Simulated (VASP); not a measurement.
Output of a VASP run:

OSZICAR:
```
...
DAV:   2    -0.151624259786E+02   -0.14722E+03   -0.14353E+03  2313   0.276E+02
DAV:   3    -0.210631705309E+02   -0.59007E+01   -0.58873E+01  2422   0.621E+01
DAV:   4    -0.211622069421E+02   -0.99036E-01   -0.99026E-01  2344   0.692E+00
DAV:   5    -0.211641233213E+02   -0.19164E-02   -0.19163E-02  2489   0.715E-01    0.993E+00
DAV:   6    -0.196391252768E+02    0.15250E+01   -0.65408E+00  2092   0.174E+01    0.534E+00
DAV:   7    -0.195182750467E+02    0.12085E+00   -0.23290E-01  2073   0.437E+00    0.261E+00
DAV:   8    -0.194781491543E+02    0.40126E-01   -0.71894E-02  2183   0.257E+00    0.354E-01
DAV:   9    -0.194780325839E+02    0.11657E-03   -0.73278E-03  2155   0.652E-01    0.106E-01
DAV:  10    -0.194779801955E+02    0.52388E-04   -0.82365E-04  2267   0.217E-01    0.270E-02
DAV:  11    -0.194779956444E+02   -0.15449E-04   -0.76791E-05  2295   0.665E-02    0.105E-02
DAV:  12    -0.194779946620E+02    0.98241E-06   -0.15025E-05  2232   0.241E-02    0.253E-03
DAV:  13    -0.194779945973E+02    0.64738E-07   -0.90340E-07  1403   0.715E-03
   1 F= -.19477995E+02 E0= -.19477995E+02  d E =-.194780E+02
       N       E                     dE             d eps       ncg     rms          rms(c)
DAV:   1    -0.194785639842E+02   -0.56932E-03   -0.38789E-02  1784   0.165E+00    0.118E-01
DAV:   2    -0.194782598478E+02    0.30414E-03   -0.81915E-04  2344   0.234E-01    0.607E-02
DAV:   3    -0.194781366171E+02    0.12323E-03   -0.17861E-04  2274   0.105E-01    0.148E-02
DAV:   4    -0.194781305866E+02    0.60305E-05   -0.15472E-05  2269   0.310E-02    0.487E-03
DAV:   5    -0.194781302994E+02    0.28719E-06   -0.11145E-06  1492   0.101E-02
   2 F= -.19478130E+02 E0= -.19478130E+02  d E =-.135702E-03
       N       E                     dE             d eps       ncg     rms          rms(c)
DAV:   1    -0.194782020098E+02   -0.71423E-04   -0.54792E-03  1770   0.620E-01    0.442E-02
DAV:   2    -0.194781588355E+02    0.43174E-04   -0.11662E-04  2372   0.883E-02    0.227E-02
DAV:   3    -0.194781415412E+02    0.17294E-04   -0.24895E-05  2253   0.392E-02    0.565E-03
DAV:   4    -0.194781406593E+02    0.88194E-06   -0.21990E-06  2001   0.118E-02
   3 F= -.19478141E+02 E0= -.19478141E+02  d E =-.146062E-03
       N       E                     dE             d eps       ncg     rms          rms(c)
DAV:   1    -0.194785997462E+02   -0.45820E-03   -0.24364E-02  1770   0.135E+00    0.126E-01
DAV:   2    -0.194782407708E+02    0.35898E-03   -0.74133E-04  2400   0.216E-01    0.601E-02
DAV:   3    -0.194781003768E+02    0.14039E-03   -0.20533E-04  2352   0.113E-01    0.161E-02
DAV:   4    -0.194780934767E+02    0.69001E-05   -0.28745E-05  2733   0.388E-02    0.606E-03
DAV:   5    -0.194780933196E+02    0.15710E-06   -0.22135E-06  1645   0.135E-02
   4 F= -.19478093E+02 E0= -.19478093E+02  d E =0.473397E-04
       N       E                     dE             d eps       ncg     rms          rms(c)
DAV:   1    -0.194783815694E+02   -0.28809E-03   -0.10745E-02  1784   0.896E-01    0.835E-02
DAV:   2    -0.194782238288E+02    0.15774E-03   -0.32668E-04  2407   0.143E-01    0.400E-02
DAV:   3    -0.194781619557E+02    0.61873E-04   -0.90844E-05  2345   0.751E-02    0.106E-02
DAV:   4    -0.194781589742E+02    0.29815E-05   -0.12585E-05  2741   0.257E-02    0.401E-03
DAV:   5    -0.194781589069E+02    0.67373E-07   -0.92392E-07  1174   0.888E-03
   5 F= -.19478159E+02 E0= -.19478159E+02  d E =-.182476E-04
```

File OUTCAR:
```
------------------------ aborting loop because EDIFF is reached ----------------------------------------
  FORCE on cell =-STRESS in cart. coord.  units (eV):
  Direction    XX          YY          ZZ          XY          YZ          ZX
  --------------------------------------------------------------------------------------
  Total       -0.0143366     -0.0143366     -0.0045363      0.0000000     -0.0000000      0.0000000
  in kB       -0.4822409     -0.4822409     -0.1525882      0.0000000     -0.0000000      0.0000000
  external PRESSURE =      -0.3723567 kB  Pullay stress =       0.0000000 kB
  volume of cell :       47.63
      direct lattice vectors                 reciprocal lattice vectors
    -1.883636711  1.883636711  3.356126572     0.000000000  0.265443967  0.148981270
     1.883636711 -1.883636711  3.356126572     0.265443967  0.000000000  0.148981270
     1.883636711  1.883636711 -3.356126572     0.265443967  0.265443967  0.000000000
  FREE ENERGIE OF THE ION-ELECTRON SYSTEM (eV)
  ---------------------------------------------------
  free  energy   TOTEN  =       -19.4781589069 eV

  energy  without entropy=      -19.4781589069  energy(sigma->0) =      -19.47815891

 reached required accuracy - stopping structural energy minimisation
```
(Selected blocks of OUTCAR.)

POSCAR:
```
BaO2
1
   -1.8813207944     1.8813207944     3.3627453876
    1.8813207944    -1.8813207944     3.3627453876
    1.8813207944     1.8813207944    -3.3627453876
Ba O
1 2
Direct
  1.0000000000   1.0000000000   0.0000000000
  0.3909334228   0.3909334228   1.0000000000
  0.6090665772   0.6090665772   0.0000000000
```

Reconstruct the remaining input files.

One answer among several that fit: the input of the run itself, LDA (Ceperley-Alder, Perdew-Zunger), plane waves, VASP's LDA PAW potentials (set 64).

INCAR:
```
SYSTEM = BaO2
PREC = Accurate
ENCUT = 520
EDIFF = 1E-6
NELM = 100
ALGO = Normal
LREAL = .FALSE.
LASPH = .TRUE.
ISMEAR = 0
SIGMA = 0.05
LMAXMIX = 4
LWAVE = .FALSE.
LCHARG = .FALSE.
IBRION = 2
ISIF = 3
NSW = 60
EDIFFG = -0.02
```

File KPOINTS:
```
Automatic mesh
0
Gamma
8 8 8
0 0 0
```

POTCAR, in this order: Ba_sv O (LDA.64 set). Program: vasp_std.

The structure comes from a computed database's BaO2 entry (I4/mmm); how it stands against other phases isn't given here. This run relaxes it. Symmetry was kept, so distortions that lower it aren't found. The start is the result of an earlier pass.
